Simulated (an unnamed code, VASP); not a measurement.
# Ta (Ta(110)-(2x1) missing row) in two plane-wave programs, part 2 of 3

Wanted: the spread between two codes on one cell, functional and k mesh. Of the first pair: The structure shown is the start of the unnamed-code relaxation below; VASP solves that cell, so the two are compared at the walk's first step.

VASP 6.6.1 and the unnamed code.

So far: The structure; the unnamed code: relaxation, PBE.

### Step 3. VASP: single point, PBE, start cell, pair 1

Level of this step: PBE; plane waves and PAW (Ta_pv) (VASP).

The same cell, functional, mesh and smearing now go to VASP, with its own data sets.

Lines of VASP's logs that name or quote its potential files are left out.

Contents of INCAR:

```
SYSTEM = Ta
PREC = Accurate
ENCUT = 400
EDIFF = 1E-06
NELM = 120
ISMEAR = -1
SIGMA = 0.1
LREAL = .FALSE.
ALGO = Normal
GGA = PE
NBANDS = 47
LASPH = .TRUE.
LORBIT = 11
LWAVE = .FALSE.
LCHARG = .FALSE.
ISIF = 2
LDIPOL = .TRUE.
IDIPOL = 3
DIPOL = 0.5 0.5 0.478
LVHAR = .TRUE.
GGA_COMPAT = .FALSE.
NELMDL = -8
KPAR = 2
```

Contents of POSCAR:

```
Ta
1.0
    5.7330881731      0.0000000000      0.0000000000
    0.9555146955      2.7026036829      0.0000000000
    0.0000000000      0.0000000000     24.0215703372
Ta
7
Direct
    1.0000000000      0.0000000000      0.3538486402
    0.4999999849      0.0000000000      0.3538486402
    0.2499999924      0.5000000000      0.4512828615
    0.7499999924      0.5000000000      0.4512828615
    1.0000000000      0.0000000000      0.5487171244
    0.4999999849      0.0000000000      0.5487171244
    0.2499999924      0.5000000000      0.6461513457
```

Contents of KPOINTS:

```
Automatic mesh
0
Gamma
5 10 1
0 0 0
```

PAW data sets: Ta_pv (PBE family, release 64).

Launch:

```
$ mpirun -np 2 vasp_std
```

Numbers of over 12 decimals in the logs are rounded to 6 here.

Output:

```text
[banner, memory and clock lines left out]
running    2 mpi-ranks, on    1 nodes
 distrk:  each k-point on    1 cores,    2 groups
 distr:  one band on    1 cores,    1 groups

 POSCAR found type information on POSCAR Ta
 POSCAR found :  1 types and       7 ions
 LDA part: xc-table for (Slater+PW92), standard interpolation
|                                                                             |
|           W    W    AA    RRRRR   N    N  II  N    N   GGGG   !!!           |
|           W    W   A  A   R    R  NN   N  II  NN   N  G    G  !!!           |
|           W    W  A    A  R    R  N N  N  II  N N  N  G       !!!           |
|           W WW W  AAAAAA  RRRRR   N  N N  II  N  N N  G  GGG   !            |
|           WW  WW  A    A  R   R   N   NN  II  N   NN  G    G                |
|           W    W  A    A  R    R  N    N  II  N    N   GGGG   !!!           |
|                                                                             |
|     Your reciprocal lattice and k-lattice belong to different lattice       |
|     classes:                                                                |
|                                                                             |
|        The reciprocal lattice is simple monoclinic,                         |
|        whereas your k-lattice is base centered orthorhombic.                |
|                                                                             |
|     Results are often still useful ...                                      |
|                                                                             |

 POSCAR, INCAR and KPOINTS ok, starting setup
 FFT: planning ... GRIDC
 FFT: planning ... GRID_SOFT
 FFT: planning ... GRID
 WAVECAR not read
 entering main loop
       N       E                     dE             d eps       ncg     rms          rms(c)
DAV:   1     0.535053194298E+03    0.53505E+03   -0.39053E+04  3164   0.116E+03
DAV:   2    -0.559622364926E+02   -0.59102E+03   -0.57942E+03  2907   0.338E+02
DAV:   3    -0.830454469163E+02   -0.27083E+02   -0.25719E+02  3113   0.618E+01
DAV:   4    -0.844714949106E+02   -0.14260E+01   -0.13908E+01  3432   0.115E+01
DAV:   5    -0.845197505301E+02   -0.48256E-01   -0.47927E-01  3401   0.186E+00
DAV:   6    -0.845223877412E+02   -0.26372E-02   -0.26310E-02  3480   0.370E-01
DAV:   7    -0.845225407819E+02   -0.15304E-03   -0.15285E-03  3385   0.740E-02
DAV:   8    -0.845225536793E+02   -0.12897E-04   -0.12888E-04  3048   0.167E-02    0.321E+01
DAV:   9    -0.101602633500E+03   -0.17080E+02   -0.16674E+02  3802   0.429E+01    0.234E+01
DAV:  10    -0.146351275924E+03   -0.44749E+02   -0.10460E+03  3855   0.647E+01    0.272E+01
DAV:  11    -0.872926830265E+02    0.59059E+02   -0.29712E+02  3519   0.431E+01    0.179E+01
DAV:  12    -0.796757524581E+02    0.76169E+01   -0.65109E+01  3288   0.218E+01    0.816E+00
DAV:  13    -0.772437949353E+02    0.24320E+01   -0.13765E+01  3384   0.935E+00    0.419E+00
DAV:  14    -0.772348323586E+02    0.89626E-02   -0.12351E+00  3262   0.383E+00    0.363E+00
[...]
DAV:  29    -0.767421775011E+02   -0.16434E-04   -0.28754E-06  2067   0.539E-03    0.229E-03
DAV:  30    -0.767421902293E+02   -0.12728E-04   -0.21403E-06  1968   0.507E-03    0.136E-03
DAV:  31    -0.767422012514E+02   -0.11022E-04   -0.99539E-07  1824   0.358E-03    0.126E-03
DAV:  32    -0.767422117572E+02   -0.10506E-04   -0.51735E-07  1754   0.169E-03    0.109E-03
DAV:  33    -0.767422183140E+02   -0.65568E-05   -0.20756E-07  1646   0.169E-03    0.486E-04
DAV:  34    -0.767422214239E+02   -0.31099E-05   -0.13033E-07  1633   0.922E-04    0.324E-04
DAV:  35    -0.767422224311E+02   -0.10072E-05   -0.73225E-08  1594   0.768E-04    0.189E-04
DAV:  36    -0.767422226035E+02   -0.17240E-06   -0.34032E-08  1523   0.479E-04
   1 F= -.76742223E+02 E0= -.76576574E+02  d E =-.331297E+00
```

OUTCAR, selected parts (step 3):

```text
ion  position               nearest neighbor table
   1  0.000  0.000  0.354-   3 2.87   4 2.87   2 2.87   2 2.87   3 3.31   4 3.31   2 3.31   2 3.31

  LATTYP: Found a simple monoclinic cell.
 ALAT       =     2.8665440866
 B/A-ratio  =     8.3799758915
 C/A-ratio  =     1.9148542155
 COS(beta)  =    -0.1740776560

 Subroutine GETGRP returns: Found  2 space group operations
 (whereof  1 operations were pure point group operations)

The static configuration has the point symmetry C_1 .
 The point group associated with its full space group is C_2 .

 Found     26 irreducible k-points:

   k-points           NKPTS =     26   k-points in BZ     NKDIM =     26   number of bands    NBANDS=     47

   dimension x,y,z NGX =    40 NGY =   20 NGZ =  160
   dimension x,y,z NGXF=    80 NGYF=   40 NGZF=  320

   ENCUT  =  400.0 eV  29.40 Ry    5.42 a.u.   9.35  4.67 39.17*2*pi/ulx,y,z

   NELECT =      77.0000    total number of electrons

 k-points in reciprocal lattice and weights: Automatic mesh
   0.00000000  0.00000000  0.00000000       0.020
   0.20000000 -0.00000000  0.00000000       0.040
   0.40000000 -0.00000000  0.00000000       0.040
   0.00000000  0.10000000  0.00000000       0.040
   0.20000000  0.10000000  0.00000000       0.040
   0.40000000  0.10000000  0.00000000       0.040
  -0.40000000  0.10000000  0.00000000       0.040
  -0.20000000  0.10000000  0.00000000       0.040
   0.00000000  0.20000000  0.00000000       0.040
[...]
0.20000000  0.50000000  0.00000000       0.040
   0.40000000  0.50000000  0.00000000       0.040

 dipolmoment           0.000000      0.000000     -0.094676 electrons x Angstroem

 average (electrostatic) potential at core
       1 -43.2088       2 -43.2088       3 -42.8847       4 -42.8893       5 -43.0054
       6 -43.0054       7 -43.6917

 E-fermi :  -0.7789

 k-point     1 :       0.0000    0.0000    0.0000
  band No.  band energies     occupation
    ...
     33      -1.7929      1.99992
     34      -1.3736      1.99479
     35      -1.3586      1.99394
     36      -1.1811      1.96478
     37      -0.9894      1.78274
     38      -0.5671      0.21459
     39      -0.5255      0.14694
     40      -0.3606      0.03004
     41      -0.2947      0.01565
     42       0.2406      0.00007
    ...

 k-point     2 :       0.2000   -0.0000    0.0000
  band No.  band energies     occupation
    ...
     34      -1.4790      1.99818
     35      -1.3549      1.99371
     36      -1.2500      1.98217
     37      -1.0505      1.87583
     38      -0.8045      1.12702
     39      -0.6281      0.36240
     40      -0.5706      0.22136
     41      -0.2272      0.00800
     42      -0.1512      0.00375
     43       0.1857      0.00013
    ...

 k-point     3 :       0.4000   -0.0000    0.0000
  band No.  band energies     occupation
    ...
     37      -1.3075      1.98993
     38      -1.0837      1.90933
     39      -1.0653      1.89200
     40      -1.0095      1.81876
     41      -0.9011      1.54483
     42      -0.6304      0.36909
     43       0.0856      0.00035
     44       0.3762      0.00002
     45       0.6989      0.00000
     46       1.5020      0.00000
    ...

  Total       -6.1925994     -8.6639397     -7.1090159     -0.7209304      0.0000000      0.0000000
  in kB      -26.6569951    -37.2952588    -30.6018502     -3.1033555      0.0000000      0.0000000
  external PRESSURE =     -31.5180347 kB  Pullay stress =       0.0000000 kB

  energy-cutoff  :      400.00
  volume of cell :      372.20
      direct lattice vectors                 reciprocal lattice vectors
     5.733088173  0.000000000  0.000000000     0.174426063 -0.061668926  0.000000000
     0.955514696  2.702603683  0.000000000     0.000000000  0.370013556  0.000000000
     0.000000000  0.000000000 24.021570337     0.000000000  0.000000000  0.041629252

 POSITION                                       TOTAL-FORCE (eV/Angst)
 -----------------------------------------------------------------------------------
      0.00000      0.00000      8.50000         0.025691     -0.051527      0.450599
      2.86654      0.00000      8.50000        -0.025691      0.051527      0.450599
      1.91103      1.35130     10.84052        -0.000000      0.000000     -0.560149
      4.77757      1.35130     10.84052        -0.000000      0.000000     -0.131163
      0.00000      0.00000     13.18105         0.473737      0.243312      0.842083
      2.86654      0.00000     13.18105        -0.473737     -0.243312      0.842083
      1.91103      1.35130     15.52157        -0.000000      0.000000     -1.894051
 -----------------------------------------------------------------------------------
    total drift:                                0.000000     -0.000000      0.000175

  FREE ENERGIE OF THE ION-ELECTRON SYSTEM (eV)
  ---------------------------------------------------
  free  energy   TOTEN  =       -76.7422226035 eV

  energy  without entropy=      -76.4109252696  energy(sigma->0) =      -76.57657394

 vacuum level on the upper side and lower side of the slab         2.921         4.027

 total charge
# of ion       s       p       d       tot
------------------------------------------
    1        0.374   6.091   2.356   8.821
    2        0.374   6.091   2.356   8.821
    3        0.368   6.173   2.365   8.906
    4        0.368   6.177   2.350   8.895
    5        0.370   6.147   2.334   8.850
    6        0.370   6.147   2.334   8.850
    7        0.400   6.005   2.333   8.738
--------------------------------------------------
tot          2.625  42.830  16.428  61.883

[... 3 further parts left out ...]
```

This run has no spin polarisation. Its electron count is odd, so without a moment it is a metal by construction.

### Step 4. Differences

Known differences besides the potentials themselves: the data sets hold 91 valence electrons in the unnamed code (on its default PAW (the set named soft_2) files) and 77 in VASP; the cutoff is 420 eV in the unnamed code and 400 eV in VASP. Total energies have different zeros and are not compared.

Forces (eV/Å; atoms numbered as in POSCAR):

| atom | unnamed code x, y, z | VASP x, y, z |
| --- | --- | --- |
| Ta1 | 0.026, -0.052, 0.452 | 0.026, -0.052, 0.451 |
| Ta2 | -0.026, 0.052, 0.452 | -0.026, 0.052, 0.451 |
| Ta3 | 0.000, 0.000, -0.558 | 0.000, 0.000, -0.560 |
| Ta4 | 0.000, 0.000, -0.124 | 0.000, 0.000, -0.131 |
| Ta5 | 0.473, 0.247, 0.833 | 0.474, 0.243, 0.842 |
| Ta6 | -0.473, -0.247, 0.833 | -0.474, -0.243, 0.842 |
| Ta7 | 0.000, 0.000, -1.889 | 0.000, 0.000, -1.894 |

The forces differ by 3.6 meV/Å r.m.s., which is 0.6 % of the r.m.s. force of 0.548 eV/Å (both taken over all components). Where the cell holds vacuum, a pressure given here is an average over it and none of the material.

### Step 5. The unnamed code: relaxation, PBE

This run makes the geometry at which the two programs are then compared.

The structure compared here is the end of the unnamed-code relaxation.

This is the run of step 2 again, met here at its other cell.

### Step 6. VASP: single point, PBE, relaxed atoms in a fixed cell, pair 2

The same cell, functional, mesh and smearing now go to VASP, with its own data sets.

INCAR: that of step 3 with these lines changed.

```diff
@@ -18,3 +18,3 @@
 IDIPOL = 3
-DIPOL = 0.5 0.5 0.478
+DIPOL = 0.5 0.5 0.477
 LVHAR = .TRUE.
```

Contents of POSCAR:

```
Ta
1.0
    5.7330881731      0.0000000000      0.0000000000
    0.9555146955      2.7026036829      0.0000000000
    0.0000000000      0.0000000000     24.0215703372
Ta
7
Direct
    1.0000000000      0.0000000000      0.3538486402
    0.5000000000      0.0000000000      0.3538486402
    0.2500000000      0.5000000000      0.4512828801
    0.7500000000      0.5000000000      0.4512828801
    0.9942733792      0.0459134694      0.5494587950
    0.5057266208      0.9540865306      0.5494587950
    0.2500000000      0.5000000000      0.6328042972
```

KPOINTS is that of step 3.

Launch:

```
$ mpirun -np 2 vasp_std
```

Output:

```text
[banner, memory and clock lines left out]
running    2 mpi-ranks, on    1 nodes
[...]
LDA part: xc-table for (Slater+PW92), standard interpolation
 [... a notice as in an earlier step ...]

 POSCAR, INCAR and KPOINTS ok, starting setup
[...]
entering main loop
       N       E                     dE             d eps       ncg     rms          rms(c)
DAV:   1     0.538906345832E+03    0.53891E+03   -0.39165E+04  3180   0.116E+03
DAV:   2    -0.555572373065E+02   -0.59446E+03   -0.58224E+03  2899   0.339E+02
DAV:   3    -0.826269800136E+02   -0.27070E+02   -0.25681E+02  3091   0.621E+01
DAV:   4    -0.840856300388E+02   -0.14587E+01   -0.14187E+01  3408   0.115E+01
[...]
DAV:  32    -0.771342699972E+02   -0.12253E-05   -0.12144E-07  1651   0.117E-03    0.410E-04
DAV:  33    -0.771342710981E+02   -0.11008E-05   -0.56842E-08  1593   0.983E-04    0.238E-04
DAV:  34    -0.771342715924E+02   -0.49432E-06   -0.25027E-08  1572   0.511E-04
   1 F= -.77134272E+02 E0= -.76978152E+02  d E =-.312240E+00
```

Parts of OUTCAR (step 6):

```text
  Total       -3.9415702     -4.5850680     -2.4506531     -0.1470568      0.0000000      0.0000000
  in kB      -16.9670939    -19.7371293    -10.5492127     -0.6330286      0.0000000      0.0000000
  external PRESSURE =     -15.7511453 kB  Pullay stress =       0.0000000 kB

 POSITION                                       TOTAL-FORCE (eV/Angst)
 -----------------------------------------------------------------------------------
      0.00000      0.00000      8.50000         0.058322     -0.032949      0.515403
      2.86654      0.00000      8.50000        -0.058322      0.032949      0.515403
      1.91103      1.35130     10.84052         0.000000      0.000000     -0.700506
      4.77757      1.35130     10.84052         0.000000      0.000000     -0.344066
      5.74413      0.12409     13.19886         0.007438     -0.001380      0.005202
      3.81102      2.57852     13.19886        -0.007438      0.001380      0.005202
      1.91103      1.35130     15.20095         0.000000      0.000000      0.003363
 -----------------------------------------------------------------------------------
    total drift:                               -0.000000     -0.000000     -0.000073

  FREE ENERGIE OF THE ION-ELECTRON SYSTEM (eV)
  ---------------------------------------------------
  free  energy   TOTEN  =       -77.1342715924 eV

  energy  without entropy=      -76.8220319471  energy(sigma->0) =      -76.97815177

[... 2 parts as in an earlier step ...]

[... 1 further part left out ...]
[key lines of the parts left out:]
E-fermi :  -0.7971
```

### Step 7. Comparison

What differs besides the data sets and the points named for the pairs above, as far as they apply: the data sets hold 91 valence electrons in the unnamed code (on its default PAW (the set named soft_2) files) and 77 in VASP. Total energies have different zeros and are not compared.

The two programs side by side:

| quantity | unnamed code | VASP | difference |
| --- | --- | --- | --- |
| work function, lower of the two faces (eV) | 3.74 | 3.74 | 0.00 |
| work function, higher of the two faces (eV) | 4.81 | 4.81 | 0.00 |

Forces (eV/Å; atoms numbered as in POSCAR):

| atom | unnamed code x, y, z | VASP x, y, z |
| --- | --- | --- |
| Ta1 | 0.058, -0.033, 0.516 | 0.058, -0.033, 0.515 |
| Ta2 | -0.058, 0.033, 0.516 | -0.058, 0.033, 0.515 |
| Ta3 | 0.000, 0.000, -0.696 | 0.000, 0.000, -0.701 |
| Ta4 | 0.000, 0.000, -0.333 | 0.000, 0.000, -0.344 |
| Ta5 | 0.009, -0.003, 0.000 | 0.007, -0.001, 0.005 |
| Ta6 | -0.009, 0.003, 0.000 | -0.007, 0.001, 0.005 |
| Ta7 | 0.000, 0.000, -0.003 | 0.000, 0.000, 0.003 |

The forces differ by 3.4 meV/Å r.m.s., which is 1.4 % of the r.m.s. force of 0.234 eV/Å (both taken over all components). Where the cell holds vacuum, a pressure given here is an average over it and none of the material.

(Continued in part 3 of 3.)

[Lines on the potential files, build, host, timing and source positions are cut from VASP's logs without a mark.]

[Logs are printed without paths, hosts, clocks, repeated set-up lines and the standing remarks that a program may print on its own settings, such as how far it seeks lower states.]

[Hosts, paths, dates, database ids (printed as entryN), source tags and the programs' standing remarks are cut or masked in the printed files.]

[VASP runs that did not converge can be left out without a line of their own.]
